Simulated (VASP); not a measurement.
VASP, PAW. Band gap of Li2S (antifluorite) (no spin-orbit coupling).

```json
[
 {"level": "PBE-D4 (own cell)", "band gap (eV)": "3.37"}
]
```

Q: Estimate the band gap from r2SCAN+rVV10 (own cell), RPBE (own cell), r2SCAN (own cell).

A: 
```
Property                   Value
-----------------------  -------
r2SCAN+rVV10 (own cell)  3.78 eV
RPBE (own cell)          3.57 eV
r2SCAN (own cell)        3.86 eV
```

Only levels that ran to the end are used. Left out are those held back, those with too coarse a band path, GW runs whose mesh misses a band edge, hybrids' fits of cells that aren't cubic and levels without matching references; a question may draw on a part of the rest.

The compound is Li2S in the antifluorite structure.
